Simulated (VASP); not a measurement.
A convergence study with VASP on Fe3Ge (space group Pm-3m): one setting is varied, all else stays as given below, so the limit is that of these other settings.

```
CELL_PARAMETERS angstrom
      3.66050     0.00000     0.00000
      0.00000     3.66050     0.00000
      0.00000     0.00000     3.66050
ATOMIC_POSITIONS crystal
  Fe 0.00000 0.50000 0.50000
  Fe 0.50000 0.00000 0.50000
  Fe 0.50000 0.50000 0.00000
  Ge 0.00000 0.00000 0.00000
```

Computed with PBEsol GGA, VASP's PBE PAW potentials (set 64) (plane waves; VASP). The tightest run used: 550 eV cut-off, 17×17×17 Γ-centred mesh, tetrahedra with Blöchl corrections, potentials Fe Ge_d.

```
setting     E (eV/atom)  pressure (GPa)  moment (μB)  irreducible k-points
----------  -----------  --------------  -----------  --------------------
3×3×3 mesh      -8.0223          -12.97        6.009                     4
4×4×4 mesh      -8.0352          -12.65        6.129                    10
5×5×5 mesh      -8.0360          -11.83        6.333                    10
```

Problem. These are the cheaper rows. Estimate the results at 17×17×17 mesh, and how far the last row shown lies from them.

Solution. 
| quantity | tightest run | last row shown is off by |
|---|---|---|
| E (eV/atom) | -8.0306 | -0.0054 |
| pressure (GPa) | -11.39 | -0.44 |
| moment (μB) | 6.419 | -0.086 |

Left out are rungs that failed or repeat a setting and relaxations that didn't move; long series are thinned to 24 rows.

The structure comes from a computed database's Fe3Ge entry (Pm-3m); how it stands against other phases isn't given here. The cell was not relaxed at this level. The spin order is the one that the start imposed; others were not tried in this run.
